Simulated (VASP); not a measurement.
Consider the following.

```xyz
2
Lattice="0.0000 2.2448 2.2448 2.2448 0.0000 2.2448 2.2448 2.2448 0.0000" Properties=species:S:1:pos:R:3 pbc="T T T"
B      0.0000     0.0000     0.0000
P      1.1224     1.1224     1.1224
```

Computed with LDA (Ceperley-Alder, Perdew-Zunger), VASP's LDA PAW potentials (set 64) (plane waves; VASP 6.6.1). Numerical set-up: 600 eV cut-off, 12×12×12 Γ-centred mesh, Gaussian smearing of 0.050 eV, potentials B P.

Each row applies one change to this cell, which was relaxed at other settings and keeps the small stress of the first row; at a fixed cut-off the stress holds a Pulay part, so it need not integrate to ΔE exactly. Stress is in GPa, positive when the cell is compressed; gaps are those on the k-mesh, and 0.00 means metallic.

```tsv
change	ΔE (meV/atom)	σxx	σyy	σzz	largest shear component, with its sign (GPa)	gap (eV)
none	0.0	-0.02	-0.02	-0.02	0.00	1.14
shear strain γ_xy = +0.5 % with the ions relaxed	0.2	-0.01	-0.01	-0.02	-0.98	1.12
shear strain γ_xy = -0.5 % with the ions relaxed	0.2	-0.01	-0.01	-0.02	0.98	1.12
shear strain γ_xy = +1.0 % with the ions relaxed	0.7	0.00	0.00	-0.02	-1.95	1.08
shear strain γ_xy = -1.0 % with the ions relaxed	0.7	0.00	0.00	-0.02	1.95	1.08
shear strain γ_xy = +1.5 % with the ions relaxed	1.5	0.03	0.03	-0.02	-2.92	1.05
shear strain γ_xy = -1.5 % with the ions relaxed	1.5	0.03	0.03	-0.02	2.92	1.05
shear strain γ_xy = +2.0 % with the ions relaxed	2.8	0.06	0.06	-0.03	-3.90	1.00
shear strain γ_xy = -2.0 % with the ions relaxed	2.8	0.06	0.06	-0.03	3.90	1.00
shear strain γ_xy = +2.5 % with the ions relaxed	4.3	0.11	0.11	-0.03	-4.87	0.95
shear strain γ_xy = -2.5 % with the ions relaxed	4.3	0.11	0.11	-0.03	4.87	0.95
shear strain γ_xy = +3.0 % with the ions relaxed	6.2	0.16	0.16	-0.04	-5.85	0.88
shear strain γ_xy = -3.0 % with the ions relaxed	6.2	0.16	0.16	-0.04	5.85	0.88
```

Failed runs are left out, and for metals the shear rows, which the mesh's noise covers.

The compound is BP in the zinc blende structure.
